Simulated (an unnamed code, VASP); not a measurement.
## AlGaN2: VASP beside the unnamed code

Aim: how closely do two programs agree when they are given the same cell, functional and k mesh? The cell is generated by rule, not measured, and may not be a known phase. The cell is taken from a series of runs on this material, whose earlier steps may have relaxed, scaled, displaced or heated it; both programs get it as it stands.

Method: plane waves, with VASP 6.6.1 beside it; LDA, in the unnamed code.

The structure was built from a prototype and need not be the compound's stable phase.

## Step 1: Starting point

It takes space group P3m1 (No. 156, trigonal). The conventional cell has a = 3.119 Å, b = 3.119 Å, c = 5.053 Å, α = 90.00°, β = 90.00°, γ = 120.00°. Nearest to N lie 1 Al at 1.88 Å and 3 Ga at 1.92 Å. N has 3 Al at 1.89 Å and 1 Ga at 1.94 Å nearest. Al has 4 N at 1.88 to 1.89 Å nearest. Ga has 4 N at 1.92 to 1.94 Å nearest. Farther neighbours and most contacts between anions are not listed.

Structure file:

```xyz
8
Lattice="3.1190 0.0000 0.0000 0.0000 5.4022 0.0000 0.0000 0.0000 5.0528" Properties=species:S:1:pos:R:3 pbc="T T T"
N     0.0000    1.8007    1.8759
N     1.5595    4.5018    1.8759
N     1.5595    0.9004    4.4728
N     0.0000    3.6015    4.4728
Al    0.0000    1.8007    5.0457
Al    1.5595    4.5018    5.0457
Ga    1.5595    0.9004    2.5310
Ga    0.0000    3.6015    2.5310
```

## Step 2: unnamed code: zone-centre phonons, LDA

The unnamed code runs on its PAW soft_1 files.

Second derivatives magnify differences that forces hide, and they need a tight electronic threshold.

Contents of input.yaml:

```yaml
crystal:
  lattice:
    - [3.1190210419, 0.0, 0.0]
    - [0.0, 5.402199264, -2.1817e-06]
    - [0.0, -2.0326e-06, 5.0527503485]
  atoms:
    - { symbol: "N", position: [0.0, 0.3333304922, 0.3712597041] }
    - { symbol: "N", position: [0.5, 0.8333304922, 0.3712597041] }
    - { symbol: "N", position: [0.5, 0.1666695331, 0.8852164212] }
    - { symbol: "N", position: [1.0, 0.6666695331, 0.8852164212] }
    - { symbol: Al, position: [0.0, 0.3333334553, -0.0013906873] }
    - { symbol: Al, position: [0.5, 0.8333334553, -0.0013906873] }
    - { symbol: Ga, position: [0.5, 0.1666665194, 0.500914562] }
    - { symbol: Ga, position: [1.0, 0.6666665194, 0.500914562] }
kpoints:
  mp_grid: { grid: [8, 5, 5] }
hamiltonian:
  xc: lda
  pseudopotentials: { kind: paw, paw: { folder: soft_1 }, xc_functional: pbe }
scf:
  occupations: { method: fixed }
output:
  eigenvalues: true
phonons:
  method: dfpt
  dielectric: true
  rigid_motions: translations
```

Started as:

```bash
$ dft run input.yaml --threads 4 --pin off --max-ram 16384MiB --backend cpu --events-out ev --progress --plain --runs-dir out
```

Numbers of over 12 decimals in the logs are rounded to 6 here.

The log of the run:

```text
Engine: dft, aarch64-unknown-linux-gnu
Pseudopotentials: kind: paw
Pseudopotential: N, paw, valence charge 5, recommended cutoff 420 eV (normal), soft_1/N.paw
Pseudopotential: Al, paw, valence charge 3, recommended cutoff 420 eV (normal), soft_1/Al.paw
Pseudopotential: Ga, paw, valence charge 13, recommended cutoff 420 eV (normal), soft_1/Ga.paw
Functional definition: SPW92
  exchange = slater_x
  correlation = pw_c
Crystal: 8 atoms, lattice volume = 85.137 Å³
Basis set: ecut = 420 eV, 1681 PW (Γ), exchange–correlation on 48×80×72 points (8 copies of the dense FFT grid, shifted against one another)
Bands: 34, of which v1, the nominal top of the filled ones, is band 26 counted from 1 (25 counted from 0)
Symmetry: 4 space group operations
k-points: 101 of 200 (irreducible under 1 space group operation, time reversal used)
Non-local potential: N, projectors of the file, l = 0: 2, l = 1: 2, l = 2: 1
Non-local potential: Al, projectors of the file, l = 0: 2, l = 1: 2, l = 2: 1
Non-local potential: Ga, projectors of the file, l = 0: 2, l = 1: 2, l = 2: 3, l = 3: 1
PAW form: soft (Blöchl's): semilocal exchange-correlation on the pseudo side does not see the compensation charge
PAW frozen core: N, regenerated for the run's functional, and the local potential with it (the file was generated under x = pbe(κ = 0.804, μ = 0.219515), c = pbe(β = 0.066725))
PAW frozen core: Al, regenerated for the run's functional, and the local potential with it (the file was generated under x = pbe(κ = 0.804, μ = 0.219515), c = pbe(β = 0.066725))
PAW frozen core: Ga, regenerated for the run's functional, and the local potential with it (the file was generated under x = pbe(κ = 0.804, μ = 0.219515), c = pbe(β = 0.066725))
PAW one-centre angular grid: N, 110 points (default); XC on 64 Gauss nodes
PAW one-centre angular grid: Al, 110 points (default); XC on 64 Gauss nodes
PAW one-centre angular grid: Ga, 590 points (default); XC on 64 Gauss nodes
Initial density: superposition of atomic densities (chi_scale 0.1, normalization cell, long waves kept (reshape's long-wave potential 0.13 eV rms))
Initial wavefunctions: pseudopotential atomic-orbital guess
Functional: x = slater, c = lda
SCF iter   1: F=—  HF=-9948.054501 eV  |F-HF|=—  |Δ(HF+E_count)|=         —  Δρ=1.24e-1  dr2=1.29e1  ethr=3.10e-3  ⟨swp⟩=4.5  Hψ=11835  notcnv=0  defer=585
preconditioner: auto → Resta (q_TF=auto, 2.513 Å⁻¹)  ε∞=4.0  [insulator: Δε(μ)=4.156 eV  Ē_g=16.663 eV  n_scr=22 (ndim 8)  ℏωp=29.0 eV  f_vac=0.000  ε∞_Penn≈4.0]
SCF iter   2: F=—  HF=-9944.293885 eV  |F-HF|=—  |Δ(HF+E_count)|=    3.76e0  Δρ=4.68e-2  dr2=1.13e0  ethr=3.10e-3  ⟨swp⟩=2.9  Hψ=7509  notcnv=0  defer=579
SCF iter   3: F=—  HF=-9943.940123 eV  |F-HF|=—  |Δ(HF+E_count)|=   3.54e-1  Δρ=2.02e-2  dr2=2.56e-1  ethr=2.17e-3  ⟨swp⟩=2.0  Hψ=3413  notcnv=0  defer=603
SCF iter   4: F=—  HF=-9943.850267 eV  |F-HF|=—  |Δ(HF+E_count)|=   8.99e-2  Δρ=2.36e-3  dr2=4.04e-3  ethr=4.93e-4  ⟨swp⟩=3.0  Hψ=5897  notcnv=0  defer=604
SCF iter   5: F=—  HF=-9943.851856 eV  |F-HF|=—  |Δ(HF+E_count)|=   1.59e-3  Δρ=2.26e-3  dr2=2.11e-3  ethr=7.77e-6  ⟨swp⟩=2.5  Hψ=6018  notcnv=0  defer=606
SCF iter   6: F=—  HF=-9943.850640 eV  |F-HF|=—  |Δ(HF+E_count)|=   1.22e-3  Δρ=4.52e-4  dr2=1.36e-4  ethr=4.05e-6  ⟨swp⟩=2.0  Hψ=5915  notcnv=0  defer=606
SCF iter   7: F=—  HF=-9943.850608 eV  |F-HF|=—  |Δ(HF+E_count)|=   3.24e-5  Δρ=1.62e-4  dr2=2.46e-5  ethr=2.61e-7  ⟨swp⟩=2.0  Hψ=5728  notcnv=0  defer=410
SCF iter   8: F=—  HF=-9943.850603 eV  |F-HF|=—  |Δ(HF+E_count)|=   4.59e-6  Δρ=4.65e-5  dr2=1.53e-6  ethr=4.72e-8  ⟨swp⟩=2.1  Hψ=5157  notcnv=0  defer=338
SCF iter   9: F=—  HF=-9943.850609 eV  |F-HF|=—  |Δ(HF+E_count)|=   5.31e-6  Δρ=8.08e-6  dr2=5.83e-8  ethr=2.93e-9  ⟨swp⟩=3.0  Hψ=6352  notcnv=0  defer=314
SCF iter  10: F=—  HF=-9943.850609 eV  |F-HF|=—  |Δ(HF+E_count)|=   4.40e-9  Δρ=1.50e-6  dr2=1.51e-9  ethr=1.12e-10  ⟨swp⟩=2.8  Hψ=5713  notcnv=0  defer=314
SCF iter  11: F=—  HF=-9943.850609 eV  |F-HF|=—  |Δ(HF+E_count)|=  3.58e-10  Δρ=3.84e-7  dr2=1.23e-10  ethr=2.90e-12  ⟨swp⟩=3.0  Hψ=5719  notcnv=0  defer=314
SCF iter  12: F=-9943.850609 eV  HF=-9943.850609 eV  |F-HF|=3.46e-11  |Δ(HF+E_count)|=  7.28e-12  Δρ=2.28e-7  dr2=3.74e-11  ethr=1.00e-12  ⟨swp⟩=12.1  Hψ=20238  notcnv=0
SCF 1 converged in 12 iterations: F = -9943.850609 eV  dr2 = 3.74e-11
  greatest PAW one-centre occupation: 0.996 electrons in one spin orbital (limit 2), on the Ga atom at site 7 (counted from 0), in its partial waves of l = 2
NSCF: frozen V_eff on 6 k-points
DFPT response loops at Γ: preconditioner auto → Resta (q_TF=auto, 2.513 Å⁻¹)  ε∞=4.4 (no band partly filled); β = 1.00, the filter's whole step (`scf.mixing.beta` (0.50) is not read by the response loops at its default; to damp them type it under 1.00, their step now; it binds the ground state too); Broyden in place of MSR1
[...]
SCF iter   4: F=-9943.819610 eV  HF=-9943.819610 eV  |F-HF|=2.76e-8  |Δ(HF+E_count)|=   8.26e-7  Δρ=6.44e-6  dr2=2.15e-8  ethr=1.00e-9
SCF 1 converged in 4 iterations: F = -9943.819610 eV  dr2 = 2.15e-8
DFPT response loops at Γ: preconditioner auto → Resta (q_TF=auto, 2.513 Å⁻¹)  ε∞=4.1 (no band partly filled); β = 1.00, the filter's whole step (`scf.mixing.beta` (0.50) is not read by the response loops at its default; to damp them type it under 1.00, their step now; it binds the ground state too); Broyden in place of MSR1
WARN: field response: ε∞ stands inside a basis, on 8×6×6 points; the force constants stand on the 8×5×5 k-mesh, whose period is 12.90 times the interband length at k = (0.0000, 0.0000, 0.0000), direct gap 3.090 eV, under 14: take them and everything formed from them as unconverged, and compare with a denser kpoints.mp_grid
SCF converged after 12 iterations
Free energy (F): -9943.850609 eV
Harris-Foulkes:  -9943.850609 eV  (|F-HF|=3.46e-11)
Internal energy: -9943.850609 eV  (E = F + TS)
E sigma→0 (E₀):  -9943.850609 eV
Fermi energy:    8.540136 eV
--- Per-component energies (eV) ---
  E_band       = 1.340009
  E_kinetic    = 797.440181
  E_local      = -3994.440701  (includes V_loc(G=0)·N_el)
  E_nonlocal   = -10.004929
  E_hartree    = 2308.371947
  E_xc         = -440.035394
  E_vxc        = -476.699181  (∫ρ·V_xc dr)
  E_paw        = -5208.376582  (= ΣΔE_a)
  E_vpaw       = -931.702277  (= ΣTr[D̂ρ^β])
  E_aug_tail   = 0.002872  (compensation charges beyond the density's cutoff)
  E_ewald      = -3400.696574
  E_core_change = 3.888572  (= ΣΔE_core)
  E_smearing   = -0.000000  (= −TS)
  E_closure    = 0.000000  (closes the sum)
  Σ components = -9943.850609   (vs F -9943.850609, Δ=0.00e0)
--- Band table (eV; the first three rows and the last of 101) ---
  k-point 0: bands = [... 22 lower, 7.6468, 8.4267, 8.5400, 8.5401, 11.6302, 13.7039, 14.1817, 14.3921, ... 4 higher]
  k-point 1: bands = [... 22 lower, 7.4651, 7.5435, 8.4753, 8.4754, 12.3385, 13.2320, 14.1436, 14.2763, ... 4 higher]
  k-point 2: bands = [... 22 lower, 7.5838, 7.5839, 8.3489, 8.3490, 12.9439, 13.3777, 13.8402, 14.3704, ... 4 higher]
  k-point 100: bands = [... 22 lower, 6.8553, 6.8553, 7.3619, 7.3619, 13.2851, 13.2851, 14.3499, 14.3499, ... 4 higher]
--- Phonons (Γ-DFPT): 12 representative perturbations + reference, on 101 of 200 k-points (Σ response iterations 42) ---
  k mesh reduced under 1 symmetry operation, with k and −k counted as one. Each operation leaves every solved perturbation unchanged. A smaller set is not considered because the run solves the response to a homogeneous field
  ASR residual: 2.254e-4 → 0.000e0 eV/Å²; symmetrization residual: 9.826e-6 eV/Å²
  ASR residual per site (eV/Å²): 1.86e-4 1.86e-4 2.25e-4 2.25e-4 1.55e-5 1.55e-5 3.73e-5 3.73e-5
  Γ frequencies (cm⁻¹): 0.00 0.00 0.00 154.54 185.10 185.11 204.57 290.04 301.40 373.53 424.59 502.95 577.94 577.95 605.39 608.40 616.65 653.80 653.80 656.08 666.54 706.66 715.84 724.05
  ε∞ (high-frequency dielectric tensor):
        4.966771     0.000000     0.000000
        0.000000     4.969088     0.000040
        0.000000     0.000040     5.132118
  ε⁰ (static dielectric tensor: ions relaxed, cell fixed):
        8.818261    -0.000000    -0.000000
       -0.000000     8.824633     0.000035
       -0.000000     0.000035     9.935725
  ε⁰ − ε∞ (ionic part):
        3.851490    -0.000000    -0.000000
       -0.000000     3.855545    -0.000005
       -0.000000    -0.000005     4.803607
  softest optical mode at Γ: 154.54 cm⁻¹; the repairs (sum rule, projections) moved no ω² at Γ by more than (3.00 cm⁻¹)²
  Born effective charges Z* (e; rows j = field, columns β = displacement):
    site 0:
        -2.63341   -0.00000   -0.00000
        -0.00000   -2.63662   -0.00011
        -0.00000    0.00001   -2.66506
    site 1:
        -2.63341   -0.00000   -0.00000
        -0.00000   -2.63662   -0.00011
        -0.00000    0.00001   -2.66506
    site 2:
        -2.46581   -0.00000   -0.00000
         0.00000   -2.46509    0.00000
         0.00000    0.00009   -2.72053
    site 3:
        -2.46581   -0.00000   -0.00000
         0.00000   -2.46509    0.00000
         0.00000    0.00009   -2.72053
    site 4:
         2.50898    0.00000    0.00000
         0.00000    2.50994   -0.00010
         0.00000   -0.00011    2.82332
    site 5:
[...]
site 6:
[...]
site 7:
[...]
Z* charge neutrality: 2.007e-2 e pre-enforcement
  solved inside a basis spanned on kpoints, on 8×6×6 k-points, its susceptibility summed on 12×8×8: ε∞ is read to err by 2.3e-2, Z* by 2.8e-2 e (field_mesh: kpoints solves on kpoints); Z* is corrected for what the basis lacks
  optical modes at Γ without the LO–TO term, one row a degenerate level:
      ω (cm⁻¹)  modes    IR ((D/Å)²/amu)
[...]
optical modes at Γ + LO–TO along q̂ = [1.0000, 0.0000, 0.0000]:
      ω (cm⁻¹)  modes    IR ((D/Å)²/amu)
[...]
optical modes at Γ + LO–TO along q̂ = [0.0000, 1.0000, 0.0000]:
      ω (cm⁻¹)  modes    IR ((D/Å)²/amu)
[...]
optical modes at Γ + LO–TO along q̂ = [0.0000, 0.0000, 1.0000]:
      ω (cm⁻¹)  modes    IR ((D/Å)²/amu)
[...]
653.80      1            32.0421
        653.80      1            32.0471
        656.08      1             0.0000
        666.54      1             0.0000
        706.66      1             0.0000
        710.14      1             1.2960
        724.05      1             0.0000
        828.60      1            63.7822
```

Run time: 2.9 min. Hardware: 4 threads of Arm Neoverse V1, shared host; peak memory 1.5 GiB.

Reading the cycles: dr2 is the Hartree energy of the density residual (eV), the measure of convergence; HF is the Harris–Foulkes estimate of the energy, which meets the free energy F at convergence.

[end of part 1 of 3]

[Lines on the potential files, build, host, timing and source positions are cut from VASP's logs without a mark.]

[Logs are printed without paths, hosts, clocks, repeated set-up lines and the standing remarks that a program may print on its own settings, such as how far it seeks lower states.]

[Hosts, paths, dates, database ids (printed as entryN), source tags and the programs' standing remarks are cut or masked in the printed files.]

[VASP runs that did not converge can be left out without a line of their own.]
